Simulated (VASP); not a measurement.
# MgBe18 in VASP: notebook

The runs below take MgBe18 through single point, with PBE.

Program: VASP 6.6.1. These are calculated values, not measurements. Logs are shortened: lines on timing, memory, paths and dates and some standing lists are left out, and cuts for length are marked.

## Step 1: The cell of the first run

The cell holds a slab with vacuum, 19 atoms: a = 4.580 Å, b = 6.870 Å, c = 16.588 Å, α = 90.00°, β = 90.00°, γ = 60.00°.

## Step 2: Single point, PBE

INCAR

```
SYSTEM = MgBe18
PREC = Accurate
ENCUT = 520
EDIFF = 1E-6
ISMEAR = 0
SIGMA = 0.1
LREAL = Auto
LASPH = .TRUE.
NELM = 100
ALGO = Normal
ISIF = 2
LWAVE = .FALSE.
LCHARG = .TRUE.
GGA = PE
LELF = .TRUE.
LVHAR = .TRUE.
NBANDS = 34
```

KPOINTS

```
regular mesh
0
G
  4 3 1
  0 0 0
```

POSCAR

```
MgBe18
1.0
    4.5800000000      0.0000000000      0.0000000000
    3.4350000000      5.9495950000      0.0000000000
    0.0000000000      0.0000000000     16.5884300000
Be Mg
18 1
Direct
    0.0000000000      0.0000000000      0.0602829804
    0.5000000000      0.0000000000      0.0602829804
    0.0000000420      0.3333332773      0.0602829804
    0.5000000420      0.3333332773      0.0602829804
   -0.0000000420      0.6666667227      0.0602829804
    0.4999999580      0.6666667227      0.0602829804
   -0.1653720158      0.2228928188      0.1693352535
    0.3323377856      0.2163676687      0.1686577331
   -0.1630757558      0.5545970776      0.1708716859
    0.3278760297      0.5633504465      0.1693108389
   -0.1705306622      0.8910065307      0.1708747603
    0.3368450432      0.8885245130      0.1717686363
   -0.0022643696     -0.0021016557      0.2805942455
    0.4979201517      0.0009282985      0.2828913888
    0.0029511223      0.3318101484      0.2769520081
    0.4837348648      0.3355171234      0.2693825757
   -0.0054785689      0.6680436231      0.2818355324
    0.4996630784      0.6627714996      0.2817750685
    0.7005232258      0.3071096436      0.4005471886
```

Potentials or basis: VASP PAW PBE potentials, release 64 (Be, Mg).

Run with:

```bash
cat potpaw_PBE.64/Be/POTCAR potpaw_PBE.64/Mg/POTCAR > POTCAR
mpirun -np 1 vasp_std > vasp.out
```

OUTCAR:

```text
SYSTEM = MgBe18
   PREC = Accurate
   ENCUT = 520
   EDIFF = 1E-6
   ISMEAR = 0
   LREAL = Auto
   LASPH = .TRUE.
   NELM = 100
   ISIF = 2
   GGA = PE

 ion  position               nearest neighbor table
   1  0.000  0.000  0.060-   7 2.24  11 2.26  12 2.28   5 2.29   3 2.29   6 2.29   4 2.29   2 2.29
                             2 2.29
   2  0.500  0.000  0.060-   8 2.21  11 2.25  12 2.27   6 2.29   4 2.29   3 2.29   5 2.29   1 2.29
                             1 2.29
   3  0.000  0.333  0.060-   8 2.23   7 2.24   9 2.26   1 2.29   2 2.29   4 2.29   4 2.29   6 2.29
                             5 2.29
   4  0.500  0.333  0.060-   7 2.24   8 2.25  10 2.27   2 2.29   1 2.29   3 2.29   3 2.29   5 2.29
                             6 2.29
   5  1.000  0.667  0.060-  10 2.23   9 2.26  11 2.27   1 2.29   2 2.29   6 2.29   6 2.29   4 2.29
                             3 2.29
   6  0.500  0.667  0.060-  10 2.23   9 2.27  12 2.27   2 2.29   1 2.29   5 2.29   5 2.29   3 2.29
                             4 2.29
   7  0.835  0.223  0.169-  16 2.17  15 2.22   3 2.24   1 2.24   4 2.24   8 2.26  13 2.28   9 2.28
                            11 2.29  12 2.30   8 2.32  10 2.33
   8  0.332  0.216  0.169-  16 2.12   2 2.21  15 2.22   3 2.23  12 2.24   4 2.25  11 2.26   7 2.26
                            14 2.29   9 2.30   7 2.32  10 2.37
   9  0.837  0.555  0.171-  15 2.20  17 2.25   5 2.26   3 2.26   6 2.27  18 2.27  10 2.28   7 2.28
[... 4 lines left out ...]
                            14 2.28   7 2.29   9 2.29  12 2.32
  12  0.337  0.889  0.172-   8 2.24  13 2.25  10 2.26  14 2.26  11 2.26  18 2.27   2 2.27   6 2.27
                             1 2.28   9 2.29   7 2.30  11 2.32
  13  0.998  0.998  0.281-  11 2.24  12 2.25  17 2.27  14 2.28   7 2.28  18 2.30  14 2.30  15 2.31
                            16 2.34  19 2.73
  14  0.498  0.001  0.283-  12 2.26  15 2.27  11 2.28  16 2.28  13 2.28  17 2.28   8 2.29  13 2.30
                            18 2.32
  15  0.003  0.332  0.277-   9 2.20   7 2.22  16 2.22   8 2.22  14 2.27  18 2.29  17 2.29  13 2.31
                            16 2.37  19 2.53
  16  0.484  0.336  0.269-   8 2.12  10 2.14   7 2.17  15 2.22  17 2.27  14 2.28  18 2.29  13 2.34
                            19 2.36  15 2.37
  17  0.995  0.668  0.282-   9 2.25  11 2.27  16 2.27  13 2.27  14 2.28  18 2.28  10 2.29  15 2.29
                            18 2.30
  18  0.500  0.663  0.282-  10 2.26  12 2.27   9 2.27  17 2.28  15 2.29  16 2.29  17 2.30  13 2.30
                            14 2.32  19 2.91
  19  0.701  0.307  0.401-  16 2.36  15 2.53  13 2.73  18 2.91

  LATTYP: Found a simple monoclinic cell.
 ALAT       =     4.5800000000
 B/A-ratio  =     3.6219279476
 C/A-ratio  =     1.3228757576
 COS(beta)  =    -0.1889822219

  Lattice vectors:

 A1 = (   4.5800000000,   0.0000000000,   0.0000000000)
 A2 = (   0.0000000000,   0.0000000000, -16.5884300000)
 A3 = (  -1.1450000000,   5.9495950000,   0.0000000000)

Analysis of symmetry for initial positions (statically):
=====================================================================
 Subroutine PRICEL returns:
 Original cell was already a primitive cell.

 Routine SETGRP: Setting up the symmetry group for a
 simple monoclinic supercell.

 Subroutine GETGRP returns: Found  1 space group operations
 (whereof  1 operations were pure point group operations)
 out of a pool of  4 trial point group operations.

The static configuration has the point symmetry C_1 .

Analysis of symmetry for dynamics (positions and initial velocities):
=====================================================================
 Subroutine PRICEL returns:
 Original cell was already a primitive cell.

 Routine SETGRP: Setting up the symmetry group for a
 simple monoclinic supercell.

 Subroutine GETGRP returns: Found  1 space group operations
 (whereof  1 operations were pure point group operations)
 out of a pool of  4 trial point group operations.

The dynamic configuration has the point symmetry C_1 .

 Subroutine INISYM returns: Found  1 space group operations
 (whereof  1 operations are pure point group operations),
 and found     1 'primitive' translations

----------------------------------------------------------------------------------------

                                     Primitive cell

  volume of cell :     452.0205

  direct lattice vectors                    reciprocal lattice vectors
     4.580000000  0.000000000  0.000000000     0.218340611 -0.126059001  0.000000000
     3.435000000  5.949595000  0.000000000     0.000000000  0.168078668  0.000000000
     0.000000000  0.000000000 16.588430000     0.000000000  0.000000000  0.060282980

[... 53 lines left out ...]

 Generating k-lattice:

  Cartesian coordinates                     Fractional coordinates (reciprocal lattice)
     0.054585153 -0.031514750  0.000000000     0.250000000  0.000000000  0.000000000
     0.000000000  0.056026223  0.000000000     0.000000000  0.333333333  0.000000000
     0.000000000  0.000000000  0.060282980     0.000000000  0.000000000  1.000000000

  Length of vectors
     0.063029504  0.056026223  0.060282980

  Shift w.r.t. Gamma in fractional coordinates (k-lattice)
     0.000000000  0.000000000  0.000000000

 Subroutine IBZKPT returns following result:
 ===========================================

 Found      7 irreducible k-points:

 Following reciprocal coordinates:
            Coordinates               Weight
  0.000000  0.000000  0.000000      1.000000
  0.250000  0.000000  0.000000      2.000000
  0.500000  0.000000  0.000000      1.000000
  0.000000  0.333333  0.000000      2.000000
  0.250000  0.333333  0.000000      2.000000
  0.500000  0.333333  0.000000      2.000000
 -0.250000  0.333333  0.000000      2.000000
   k-points           NKPTS =      7   k-points in BZ     NKDIM =      7   number of bands    NBANDS=     34
   number of dos      NEDOS =    301   number of ions     NIONS =     19
   total plane-waves  NPLWV = 244944
   dimension x,y,z NGX =    36 NGY =   54 NGZ =  126
   dimension x,y,z NGXF=    72 NGYF=  108 NGZF=  252
   ions per type =              18   1
   NGX,Y,Z   is equivalent  to a cutoff of  13.07, 13.07, 12.63 a.u.
   NGXF,Y,Z  is equivalent  to a cutoff of  26.13, 26.13, 25.25 a.u.
 SYSTEM =  MgBe18
   PREC   = accura    normal or accurate (medium, high low for compatibility)
   ISTART =      0    job   : 0-new  1-cont  2-samecut
   ICHARG =      2    charge: 1-file 2-atom 10-const
   ISPIN  =      1    spin polarized calculation?
   LNONCOLLINEAR =      F non collinear calculations
   LSORBIT =      F    spin-orbit coupling
   LASPH  =      T    aspherical Exc in radial PAW
   ENCUT  =  520.0 eV  38.22 Ry    6.18 a.u.   8.52 12.77 30.84*2*pi/ulx,y,z
   NELM   =    100;   NELMIN=  2; NELMDL= -5     # of ELM steps
   EDIFF  = 0.1E-05   stopping-criterion for ELM
   LREAL  =      T    real-space projection
   EDIFFG = 0.1E-04   stopping-criterion for IOM
   NSW    =      0    number of steps for IOM
   IBRION =     -1    ionic relax: 0-MD 1-quasi-New 2-CG
   NFREE  =      0    steps in history (QN), initial steepest desc. (CG)
   ISIF   =      2    stress and relaxation
   ISYM   =      2    0-nonsym 1-usesym 2-fastsym
   POTIM  = 0.5000    time-step for ionic-motion
   TEBEG  =    0.0;   TEEND  =   0.0 temperature during run
   PSTRESS=    0.0 pullay stress
   NELECT =      38.0000    total number of electrons
   NUPDOWN=      -1.0000    fix difference up-down
   EMIN   =  10.00;   EMAX   =-10.00  energy-range for DOS
   EFERMI =   0.00;   METHOD = LEGACY
   ISMEAR =     0;   SIGMA  =   0.10  broadening in eV -4-tet -1-fermi 0-gaus
   EFERMI_NEDOS =   21; number of points for ismear=-14 and -15
   IALGO  =     38    algorithm
   IMIX   =      4    mixing-type and parameters
     AMIX     =   0.40;   BMIX     =  1.00
     AMIX_MAG =   1.60;   BMIX_MAG =  1.00
  volume/ion in A,a.u.               =      23.79       160.55
  Fermi-wavevector in a.u.,A,eV,Ry     =   0.717161  1.355238  6.997746  0.514320
  Thomas-Fermi vector in A             =   1.805769
   LORBIT       =      0    0 simple, 1 ext, 2 COOP (PROOUT), +10 PAW based schemes
   GGA     = PE    functional components
   LHFCALC =     F    Hartree Fock is set to
   AEXX    =    0.0000 exact exchange contribution
   IVDW    =     0    specifies the selected vdW correction
   LEPSILON=     F    determine dielectric tensor
   LRPA    =     F    only Hartree local field effects (RPA)
 non-spin polarized calculation
 Gauss-broadening in eV      SIGMA  =   0.10
  energy-cutoff  :      520.00
  volume of cell :      452.02
 maximum number of plane-waves:     12191
 NGX is ok and might be reduce to    36
   NGX = 17   NGY = 25   NGZ = 61

 number of electron      38.0000000 magnetization

 Free energy of the ion-electron system (eV)
  ---------------------------------------------------
  ext. energy  EPLUGINS =         0.00000000
  ---------------------------------------------------
  free energy    TOTEN  =       -63.14429606 eV

  energy without entropy =      -63.11576968  energy(sigma->0) =      -63.13003287

 E-fermi :  -0.3337     XC(G=0):  -5.1931

 val. band max:       -0.4135921161   @ k =   0.5000   0.0000   0.0000
 cond. band min:      -0.2937823394   @ k =   0.5000   0.3333   0.0000
 fundamental gap:      0.1198097767
 Fermi energy:        -0.3337173562

 k-point     1 :       0.0000    0.0000    0.0000
  band No.  band energies     occupation
      1     -10.0047      2.00000
      2      -7.9195      2.00000
      3      -6.8587      2.00000
      4      -6.8422      2.00000
      5      -5.0742      2.00000
      6      -4.7938      2.00000
[... 227 lines left out ...]
     30       3.8244      0.00000
     31       4.0373      0.00000
 [bands above 31 left out]

------------------------ aborting loop because EDIFF is reached ----------------------------------------

  FORCE on cell =-STRESS in cart. coord.  units (eV):
  Direction    XX          YY          ZZ          XY          YZ          ZX
  --------------------------------------------------------------------------------------
  -------------------------------------------------------------------------------------
  Total      -11.2213196    -13.6282789      0.0234294      1.7092559     -0.0251675      0.0697070
  in kB      -39.7737326    -48.3051494      0.0830450      6.0584217     -0.0892057      0.2470751
  external PRESSURE =     -29.3319457 kB  Pullay stress =       0.0000000 kB

 VOLUME and BASIS-vectors are now :
 -----------------------------------------------------------------------------
  energy-cutoff  :      520.00
  volume of cell :      452.02
      direct lattice vectors                 reciprocal lattice vectors
     4.580000000  0.000000000  0.000000000     0.218340611 -0.126059001  0.000000000
     3.435000000  5.949595000  0.000000000     0.000000000  0.168078668  0.000000000
     0.000000000  0.000000000 16.588430000     0.000000000  0.000000000  0.060282980

 POSITION                                       TOTAL-FORCE (eV/Angst)
 -----------------------------------------------------------------------------------
      0.00000      0.00000      1.00000        -0.002995     -0.055884      0.009419
      2.29000      0.00000      1.00000         0.004923     -0.027944      0.011655
      1.14500      1.98320      1.00000         0.022311      0.005473     -0.020618
      3.43500      1.98320      1.00000        -0.058381      0.051697     -0.016723
      6.87000      3.96640      1.00000        -0.012445      0.034791      0.014778
      4.58000      3.96640      1.00000         0.027391     -0.007390     -0.021106
[... 11 lines left out ...]
      4.56508      3.94322      4.67421        -0.000908      0.001991      0.002305
      4.26332      1.82718      6.64445         0.005388     -0.008067      0.004806
 -----------------------------------------------------------------------------------
    total drift:                               -0.000281     -0.000168     -0.001434

  FREE ENERGIE OF THE ION-ELECTRON SYSTEM (eV)
  ---------------------------------------------------
  free  energy   TOTEN  =       -63.1442960566 eV

  energy  without entropy=      -63.1157696806  energy(sigma->0) =      -63.13003287
```

Wall time 4.8 min (1 thread of Intel Xeon 8259CL, shared host); peak memory 0.53 GiB.

What came out:

```yaml
Free_energy: -63.1443 eV
Largest_force: 0.080 eV/Å
Band_gap_on_the_k_mesh: zero (bands 19 and 20 overlap by 0.71 eV)
```

Forces on the atoms (eV/Å):
```
Be  -0.003 -0.056  0.009
Be   0.005 -0.028  0.012
Be   0.022  0.005 -0.021
Be  -0.058  0.052 -0.017
Be  -0.012  0.035  0.015
Be   0.027 -0.007 -0.021
Be   0.000  0.002  0.000
Be   0.003 -0.001 -0.004
Be   0.002  0.005 -0.001
Be  -0.001 -0.001 -0.003
Be   0.002 -0.004 -0.002
Be   0.000  0.002 -0.006
Be   0.002  0.001  0.002
Be   0.001 -0.002  0.002
Be   0.000  0.002  0.006
Be   0.004  0.001  0.011
Be   0.003  0.000  0.010
Be  -0.001  0.002  0.002
Mg   0.005 -0.008  0.005
```

Caveat: the k points lie up to 0.38 Å⁻¹ apart, too coarse for converged energies and pressures of a metal; there is no dipole correction, which matters where the two faces differ.

## Step 3: Single point, PBE

INCAR

```
PREC = Accurate ; ENCUT = 520
EDIFF = 1E-6 ; ISMEAR = 0
SIGMA = 0.1 ; LREAL = Auto
LASPH = True ; NELM = 100
ALGO = Normal ; ISIF = 2
LWAVE = False ; LCHARG = False
GGA = PE ; NBANDS = 34
```

KPOINTS

```
regular mesh
0
Gamma
  4 3 1
```

POSCAR

```
MgBe18
1.0
    4.5800000000      0.0000000000      0.0000000000
    3.4350000000      5.9495950000      0.0000000000
    0.0000000000      0.0000000000     16.5884300000
Be Mg
18 1
Direct
    0.0000000000      0.0000000000      0.0602829804
    0.5000000000      0.0000000000      0.0602829804
    0.0000000420      0.3333332773      0.0602829804
    0.5000000420      0.3333332773      0.0602829804
   -0.0000000420      0.6666667227      0.0602829804
    0.4999999580      0.6666667227      0.0602829804
   -0.1660961462      0.2212044685      0.1688954892
    0.3342843764      0.2179259261      0.1684829125
   -0.1652704617      0.5573149097      0.1706279015
    0.3309372155      0.5586889528      0.1698579070
   -0.1673787953      0.8894581900      0.1714250836
    0.3328712859      0.8899625941      0.1714944693
   -0.0050400727      0.0008301405      0.2823686750
    0.4980154073     -0.0007824062      0.2821736596
    0.0050793856      0.3293646038      0.2746831376
    0.4894074258      0.3300905356      0.2712526743
   -0.0031311344      0.6659928953      0.2828071132
    0.4958990684      0.6668472392      0.2799430688
    0.6923786890      0.3648537421      0.4005386284
```

Potentials or basis: VASP PAW PBE potentials, release 64 (Be, Mg).

Run with:

```bash
cat potpaw_PBE.64/Be/POTCAR potpaw_PBE.64/Mg/POTCAR > POTCAR
mpirun -np 1 vasp_std > vasp.out
```

OUTCAR:

```text
PREC = Accurate
   ENCUT = 520
   EDIFF = 1E-6
   ISMEAR = 0
   LREAL = Auto
   LASPH = True
   NELM = 100
   ISIF = 2
   GGA = PE

 ion  position               nearest neighbor table
   1  0.000  0.000  0.060-   7 2.23  11 2.27  12 2.27   5 2.29   3 2.29   6 2.29   4 2.29   2 2.29
                             2 2.29
   2  0.500  0.000  0.060-   8 2.21  12 2.27  11 2.27   6 2.29   4 2.29   3 2.29   5 2.29   1 2.29
                             1 2.29
   3  0.000  0.333  0.060-   8 2.23   7 2.24   9 2.26   1 2.29   2 2.29   4 2.29   4 2.29   6 2.29
                             5 2.29
   4  0.500  0.333  0.060-   7 2.24   8 2.24  10 2.26   2 2.29   1 2.29   3 2.29   3 2.29   5 2.29
                             6 2.29
[... 487 lines left out ...]
  external PRESSURE =     -29.2615169 kB  Pullay stress =       0.0000000 kB

 VOLUME and BASIS-vectors are now :
 -----------------------------------------------------------------------------
  energy-cutoff  :      520.00
  volume of cell :      452.02
      direct lattice vectors                 reciprocal lattice vectors
     4.580000000  0.000000000  0.000000000     0.218340611 -0.126059001  0.000000000
     3.435000000  5.949595000  0.000000000     0.000000000  0.168078668  0.000000000
     0.000000000  0.000000000 16.588430000     0.000000000  0.000000000  0.060282980

 POSITION                                       TOTAL-FORCE (eV/Angst)
 -----------------------------------------------------------------------------------
      0.00000      0.00000      1.00000         0.004045     -0.053098      0.002418
      2.29000      0.00000      1.00000        -0.006513     -0.055050      0.019097
      1.14500      1.98320      1.00000        -0.005394      0.021684     -0.036188
      3.43500      1.98320      1.00000        -0.026342      0.040112     -0.023920
      6.87000      3.96640      1.00000         0.018405      0.009074      0.024564
      4.58000      3.96640      1.00000        -0.001910      0.008023     -0.017332
[... 11 lines left out ...]
      4.56184      3.96747      4.64382        -0.000995      0.001014      0.000871
      4.42437      2.17073      6.64431         0.008024      0.030982      0.005693
 -----------------------------------------------------------------------------------
    total drift:                                0.000398      0.001103     -0.000998

  FREE ENERGIE OF THE ION-ELECTRON SYSTEM (eV)
  ---------------------------------------------------
  free  energy   TOTEN  =       -63.1500867122 eV

  energy  without entropy=      -63.1179015637  energy(sigma->0) =      -63.13399414
```

Run time: 5.3 min. Hardware: 1 thread of Intel Xeon 8259CL, shared host; peak memory 0.53 GiB.

What came out:

```
Free energy            : -63.1501 eV
Largest force          : 0.059 eV/Å
Band gap on the k mesh : zero (bands 19 and 20 overlap by 0.71 eV)
```

Forces in eV/Å, atoms in the order of the input:
```
Be   0.004 -0.053  0.002
Be  -0.007 -0.055  0.019
Be  -0.005  0.022 -0.036
Be  -0.026  0.040 -0.024
Be   0.018  0.009  0.025
Be  -0.002  0.008 -0.017
Be   0.001  0.002  0.000
Be   0.001 -0.002 -0.004
Be   0.002  0.003 -0.001
Be  -0.002 -0.001 -0.001
Be   0.002 -0.003  0.000
Be   0.001  0.002 -0.004
Be   0.001  0.001  0.004
Be  -0.001 -0.003  0.003
Be   0.000  0.000  0.007
Be   0.004  0.000  0.013
Be   0.001 -0.001  0.009
Be  -0.001  0.001  0.001
Mg   0.008  0.031  0.006
```

Levels at points of the mesh, in eV from the Fermi level:
```tsv
k point	band 17	band 18	band 19	band 20	band 21	band 22
(0.00, 0.00, 0.00)	-1.26	-0.27	-0.25	-0.22	1.26	1.58
(0.50, 0.00, 0.00)	-0.45	-0.22	-0.01	0.02	0.68	0.71
```

Caveat: the k points lie up to 0.38 Å⁻¹ apart, too coarse for converged energies and pressures of a metal; there is no dipole correction, which matters where the two faces differ.

[end of part 1 of 2]

The gap in the log of VASP goes by the Fermi energy; the results here count the filled bands.